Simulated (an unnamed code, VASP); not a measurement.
## Cross-check of ZrSeS (1T-ZrSSe bilayer, AA) between VASP and the unnamed code

One calculation is typed for both programs; each brings its own data sets. How far apart do they land? Of the first pair: The structure shown is the start of the unnamed-code relaxation below; VASP solves that cell, so the two are compared at the walk's first step.

Method: plane waves, with VASP 6.6.1 beside it; PBE with D3(BJ), in the unnamed code.

## 1. Starting point

The cell holds 6 atoms: 2 Se, 2 Zr and 2 S. Its edges and angles: a = 3.740 Å, b = 3.740 Å, c = 50.355 Å, α = 90.0°, β = 90.0°, γ = 120.0°. Vacuum lies along c.

## 2. The unnamed code: relaxation, PBE with D3(BJ)

The unnamed code runs on its default PAW (the set named soft_2) files.

The two programs are compared at the cell with which this relaxation starts, whose forces are those of its first step.

input.yaml

```yaml
crystal:
  lattice:
    - [3.74, 0.0, 0.0]
    - [-1.87, 3.2389350102, 0.0]
    - [0.0, 0.0, 50.3545155593]
  atoms:
    - { symbol: Se, position: [0.6666666667, 0.3333333333, 0.4041345602] }
    - { symbol: Zr, position: [0.0, 0.0, 0.4393782857] }
    - { symbol: S, position: [0.3333333333, 0.6666666667, 0.469714732] }
    - { symbol: Se, position: [0.6666666667, 0.3333333333, 0.530285268] }
    - { symbol: Zr, position: [0.0, 0.0, 0.5655289935] }
    - { symbol: S, position: [0.3333333333, 0.6666666667, 0.5958654398] }
  periodic: [true, true, false]
kpoints:
  mp_grid: { grid: [12, 12, 1] }
hamiltonian:
  xc: pbe
  dispersion: d3bj
scf:
  occupations: { method: fermi_dirac, width: 0.05 }
  convergence: { dr2_threshold: 1.0e-09 }
relax:
  f_tol: 0.004
  max_steps: 90
  cell: {}
output:
  write_potential: true
  write_density: true
  volumetric_format: npy
```

Started as:

```bash
$ dft run input.yaml --threads 4 --pin off --max-ram 16384MiB --backend cpu --events-out ev --progress --plain --runs-dir out
```

Numbers of over 12 decimals in the logs are rounded to 6 here.

Log:

```text
Warning: relax.cell: scf.convergence.dr2_threshold = 1e-9 eV is looser than the 1.55319706994e-10 eV advised for a relaxation that steers and ends on the stress (1e-10 eV for each atom of the cell: 6, times the square of relax.cell.stress_2d_tol = 0.05 N/m over 19.7 Å (the atoms' height at the walk's start and 5 Å past either face), 2.544e-2 GPa, over a crystal's default 0.05). What an SCF threshold leaves in a stress goes as its square root, and in the free energy as the threshold itself, and one threshold admits the most on a small cell: [figures from the program's tests cut] Set scf.convergence.dr2_threshold to 1.55319706994e-10 eV or tighter. [rest of the remark cut]
Engine: dft, aarch64-unknown-linux-gnu
Pseudopotentials: kind: paw
Pseudopotential: Se, paw, valence charge 16, recommended cutoff 420 eV (normal), Se.paw
Pseudopotential: Zr, paw, valence charge 12, recommended cutoff 420 eV (normal), Zr.paw
Pseudopotential: S, paw, valence charge 6, recommended cutoff 420 eV (normal), S.paw
Functional definition: PBE
  parameter kappa = 0.804
  parameter beta = 0.066725
  exchange = pbe_x(kappa = kappa, mu = beta*pi^2/3)
  correlation = pbe_c(beta = beta)
Crystal: 6 atoms, lattice volume = 609.975 Å³
Basis set: ecut = 420 eV, 11965 PW (Γ), exchange–correlation on 50×50×720 points (8 copies of the dense FFT grid, shifted against one another)
Bands: 41, of which v1, the nominal top of the filled ones, is band 34 counted from 1 (33 counted from 0)
Symmetry: 6 space group operations
Space group: P3m1 (ITA 156), of the structure as read, at distance tolerance 8.5e-5 Å
k-points: 19 of 144 (time reversal used)
Non-local potential: Se, projectors of the file, l = 0: 2, l = 1: 2, l = 2: 3, l = 3: 1
Non-local potential: Zr, projectors of the file, l = 0: 3, l = 1: 2, l = 2: 2, l = 3: 2
Non-local potential: S, projectors of the file, l = 0: 2, l = 1: 2, l = 2: 2
PAW form: soft (Blöchl's): semilocal exchange-correlation on the pseudo side does not see the compensation charge
PAW one-centre angular grid: Se, 590 points (default); XC on 64 Gauss nodes
PAW one-centre angular grid: Zr, 590 points (default); XC on 64 Gauss nodes
PAW one-centre angular grid: S, 110 points (default); XC on 64 Gauss nodes
Initial density: superposition of atomic densities (neutral atoms: chi_scale 0, normalization atom), corrected by the library's trained network
Initial wavefunctions: pseudopotential atomic-orbital guess
Functional: x = pbe(κ = 0.804, μ = 0.219515), c = pbe(β = 0.066725)
SCF iter   1: F=—  HF=-21120.110615 eV  |F-HF|=—  |Δ(HF+E_count)|=         —  Δρ=9.43e-4  dr2=4.80e-2  ethr=1.77e-3  ⟨swp⟩=11.8  Hψ=4202  notcnv=0  defer=4
preconditioner: auto → LDOS  [insulator: Δε(μ)=0.235 eV  Ē_g=6.974 eV  σ=0.050 eV  W_gap=0.81  n_scr=30 (ndim 8)  ℏωp=8.5 eV  f_vac=0.737  D(μ)=0.15/eV (n_scr^D=2)  ε∞_Penn≈2.5  β→1.0]
SCF iter   2: F=—  HF=-21120.140832 eV  |F-HF|=—  |Δ(HF+E_count)|=   3.02e-2  Δρ=2.34e-3  dr2=3.56e-1  ethr=7.06e-5  ⟨swp⟩=3.8  Hψ=1836  notcnv=0  defer=16
SCF iter   3: F=—  HF=-21120.109479 eV  |F-HF|=—  |Δ(HF+E_count)|=   3.14e-2  Δρ=7.58e-4  dr2=2.41e-2  ethr=7.06e-5  ⟨swp⟩=3.3  Hψ=1375  notcnv=0  defer=16
SCF iter   4: F=—  HF=-21120.106498 eV  |F-HF|=—  |Δ(HF+E_count)|=   2.98e-3  Δρ=1.39e-4  dr2=9.54e-4  ethr=3.54e-5  ⟨swp⟩=2.5  Hψ=1101  notcnv=0  defer=16
SCF iter   5: F=—  HF=-21120.106612 eV  |F-HF|=—  |Δ(HF+E_count)|=   1.15e-4  Δρ=8.44e-5  dr2=2.57e-4  ethr=1.40e-6  ⟨swp⟩=3.0  Hψ=1226  notcnv=0  defer=16
SCF iter   6: F=—  HF=-21120.106607 eV  |F-HF|=—  |Δ(HF+E_count)|=   5.36e-6  Δρ=2.93e-5  dr2=1.77e-5  ethr=3.78e-7  ⟨swp⟩=2.9  Hψ=1141  notcnv=0  defer=16
SCF iter   7: F=—  HF=-21120.106585 eV  |F-HF|=—  |Δ(HF+E_count)|=   2.18e-5  Δρ=1.18e-5  dr2=2.91e-6  ethr=2.60e-8  ⟨swp⟩=3.3  Hψ=1311  notcnv=0  defer=16
SCF iter   8: F=—  HF=-21120.106635 eV  |F-HF|=—  |Δ(HF+E_count)|=   4.97e-5  Δρ=5.35e-6  dr2=8.84e-7  ethr=4.28e-9  ⟨swp⟩=3.3  Hψ=1548  notcnv=0  defer=16
SCF iter   9: F=—  HF=-21120.106635 eV  |F-HF|=—  |Δ(HF+E_count)|=   1.33e-7  Δρ=2.30e-6  dr2=1.42e-7  ethr=1.30e-9  ⟨swp⟩=2.5  Hψ=1099  notcnv=0  defer=16
SCF iter  10: F=—  HF=-21120.106635 eV  |F-HF|=—  |Δ(HF+E_count)|=   2.10e-7  Δρ=1.09e-6  dr2=8.66e-8  ethr=2.09e-10  ⟨swp⟩=2.9  Hψ=1537  notcnv=0  defer=16
SCF iter  11: F=—  HF=-21120.106635 eV  |F-HF|=—  |Δ(HF+E_count)|=   1.76e-8  Δρ=6.71e-7  dr2=3.36e-9  ethr=1.27e-10  ⟨swp⟩=2.5  Hψ=997  notcnv=0  defer=16
[...]
SCF iter   6: F=—  HF=-21120.561706 eV  |F-HF|=—  |Δ(HF+E_count)|=   5.12e-8  Δρ=2.76e-6  dr2=2.09e-7  ethr=4.00e-10  ⟨swp⟩=3.2  Hψ=1322  notcnv=0
SCF iter   7: F=—  HF=-21120.561706 eV  |F-HF|=—  |Δ(HF+E_count)|=   7.97e-9  Δρ=8.75e-7  dr2=5.56e-9  ethr=3.07e-10  ⟨swp⟩=2.3  Hψ=981  notcnv=0
SCF iter   8: F=-21120.561706 eV  HF=-21120.561706 eV  |F-HF|=5.38e-9  |Δ(HF+E_count)|=   3.48e-9  Δρ=4.42e-7  dr2=8.28e-10  ethr=1.47e-12  ⟨swp⟩=9.5  Hψ=6494  notcnv=0
SCF 7 converged in 8 iterations: F = -21120.561706 eV  dr2 = 8.28e-10
relax step   7: F+E_penalty+E_count = -21120.56170643 eV  Δ(F+E_penalty+E_count) = -9.276e-6 eV  max|allowed force component| = 2.066e-3 eV/Å  Δτ_max = 0.0038 Å  P = -0.020 N/m  Ω = 594.976 Å³  energy of the carried Pulay correction = +3.034e-4 eV  fix = [c, alpha, beta]  reactions: c -0.000 N/m  (8 SCF iters, accepted)
Initial wavefunctions: pseudopotential atomic-orbital guess (no wavefunctions were taken with the density)
iter 1 solved again at ethr=7.28e-8 eV; its pass at ethr=3.10e-3 eV (dr2=4.95e-5 eV) is discarded
SCF iter   1: F=—  HF=-21120.561266 eV  |F-HF|=—  |Δ(HF+E_count)|=         —  Δρ=1.06e-5  dr2=8.45e-8  ethr=7.28e-8  ⟨swp⟩=5.6  Hψ=7951  notcnv=0
SCF iter   2: F=—  HF=-21120.561361 eV  |F-HF|=—  |Δ(HF+E_count)|=   9.49e-5  Δρ=5.48e-6  dr2=3.59e-8  ethr=1.24e-10  ⟨swp⟩=4.3  Hψ=2205  notcnv=0
SCF iter   3: F=—  HF=-21120.561361 eV  |F-HF|=—  |Δ(HF+E_count)|=   6.23e-8  Δρ=2.19e-6  dr2=7.95e-8  ethr=5.28e-11  ⟨swp⟩=3.3  Hψ=1466  notcnv=0
SCF iter   4: F=—  HF=-21120.561361 eV  |F-HF|=—  |Δ(HF+E_count)|=   2.14e-9  Δρ=1.07e-6  dr2=6.49e-9  ethr=5.28e-11  ⟨swp⟩=2.5  Hψ=1031  notcnv=0
SCF iter   5: F=-21120.561361 eV  HF=-21120.561361 eV  |F-HF|=7.28e-10  |Δ(HF+E_count)|=   2.14e-9  Δρ=3.82e-7  dr2=4.24e-10  ethr=1.47e-12  ⟨swp⟩=14.2  Hψ=6551  notcnv=0
SCF 8 converged in 5 iterations: F = -21120.561361 eV  dr2 = 4.24e-10
relax step   8: F+E_penalty+E_count = -21120.56136121 eV  Δ(F+E_penalty+E_count) = +3.452e-4 eV  max|allowed force component| = 2.086e-3 eV/Å  Δτ_max = 0.0000 Å  P = -0.019 N/m  Ω = 594.976 Å³  fix = [c, alpha, beta]  reactions: c -0.000 N/m  stress off target by 1.87e-2 N/m on what of the cell is left free  SCF on the basis re-selected at this cell (its energy is not comparable with the rows above)  (5 SCF iters)
basis re-selected at this cell: Δ(F+E_penalty+E_count) = +3.452e-4 eV, ΔP = +0.002 N/m vs the last step (what re-selecting the basis moved, of the pressure what is left beyond the Pulay correction that the steps carried, after the strain that the cell walked since its last selection, with what the two solves' SCF thresholds leave and, on support functions, any second-order correction that the steps lacked; it is no m [...]
WARN: The output density's exchange-correlation potential varies sharply where the density is thin. Do not read a vacuum level from v_tot or v_xc, or from such a field of the output density. On a cell that repeats whose density bears no net charge and no dipole along the vacuum's axis use v_es (v_loc + v_h of the components); under efield.dipole_correction with no amplitude use v_es + v_field, which holds any externa [...]
SCF converged after 5 iterations
Free energy (F): -21120.561361 eV
Harris-Foulkes:  -21120.561361 eV  (|F-HF|=7.28e-10)
Internal energy: -21120.561181 eV  (E = F + TS)
E sigma→0 (E₀):  -21120.561271 eV
Entropy (-TS):   -0.000180 eV (-0.030 meV/atom)
Fermi energy:    -5.519823 eV
--- Per-component energies (eV) ---
  E_band       = -2008.395124
  E_kinetic    = 1117.905093
  E_local      = -322063.601726  (includes V_loc(G=0)·N_el)
  E_nonlocal   = -979.300247
  E_hartree    = 160201.156823
  E_xc         = -728.400962
  E_vxc        = -756.060848  (∫ρ·V_xc dr)
  E_paw        = -10929.195728  (= ΣΔE_a)
  E_vpaw       = 270.350406  (= ΣTr[D̂ρ^β])
  E_aug_tail   = -0.001127  (compensation charges beyond the density's cutoff)
  E_ewald      = 152262.785734
  E_disp       = -1.909041  (pairwise vdW)
  E_smearing   = -0.000180  (= −TS)
  E_closure    = -0.000000  (closes the sum)
  Σ components = -21120.561361   (vs F -21120.561361, Δ=0.00e0)
--- Forces (eV/Å), atoms counted from 1 ---
  atom   1  Se     0.00000000     0.00000000    -0.00160981
  atom   2  Zr     0.00000000    -0.00000000     0.00208413
  atom   3  S      0.00000000    -0.00000000    -0.00002621
  atom   4  Se     0.00000000     0.00000000    -0.00206547
  atom   5  Zr     0.00000000    -0.00000000     0.00196058
  atom   6  S      0.00000000    -0.00000000    -0.00035180
  max |Σ_I F_I| component: 8.57e-6 eV/Å
--- 2D stress c σ (N/m, compression-positive) ---
       -0.018684      -0.000000      -0.000000
       -0.000000      -0.018684      -0.000000
       -0.000000      -0.000000      -0.000000
  P = ½ c Tr σ = -0.0187 N/m
--- Band table (eV; the first three rows and the last of 19) ---
  k-point 0: bands = [... 30 lower, -5.8720, -5.8720, -5.7590, -5.7590, -4.5592, -4.5592, -4.5343, -4.5343, ... 3 higher]
  k-point 1: bands = [... 30 lower, -6.3566, -6.2093, -6.1160, -5.9918, -4.4895, -4.4591, -4.2855, -4.2572, ... 3 higher]
  k-point 2: bands = [... 30 lower, -6.7905, -6.5092, -6.3754, -6.2638, -4.5833, -4.5704, -3.7992, -3.7798, ... 3 higher]
  k-point 18: bands = [... 30 lower, -7.9234, -7.8883, -7.8174, -7.6251, -3.7738, -3.7469, -3.3978, -3.2336, ... 3 higher]
  the weakly bound empty levels are not read free of the cell's end (no_gap_told)
--- Relaxed structure (7 steps of the walk, 6 accepted, 1 SCFs on fresh bases) ---
  F+E_penalty+E_count = -21120.56136121 eV   max|allowed force component| = 2.086e-3 eV/Å   (the final SCF, on the basis selected at the relaxed cell)
  cell:  # Å, volume = 594.9765 Å³
    - [3.693732, 0.0, 0]
    - [-1.846866, 3.198866, 0]
    - [0, 0, 50.3545155593]
  atoms:
    - { symbol: Se, position: [0.666667, 0.333333, 0.411033] }
    - { symbol: Zr, position: [7.618825982340835e-18, 0, 0.443792] }
    - { symbol: S, position: [0.333333, 0.666667, 0.471652] }
    - { symbol: Se, position: [0.666667, 0.333333, 0.528387] }
    - { symbol: Zr, position: [-7.702692899283427e-18, 0, 0.561066] }
    - { symbol: S, position: [0.333333, 0.666667, 0.588977] }
```

Run time: 2.1 min. Hardware: 4 threads of Arm Neoverse V1, shared host; peak memory 1.1 GiB.

[end of part 1 of 2]

[Lines on the potential files, build, host, timing and source positions are cut from VASP's logs without a mark.]

[Logs are printed without paths, hosts, clocks, repeated set-up lines and the standing remarks that a program may print on its own settings, such as how far it seeks lower states.]

[Hosts, paths, dates, database ids (printed as entryN), source tags and the programs' standing remarks are cut or masked in the printed files.]

[VASP runs that did not converge can be left out without a line of their own.]
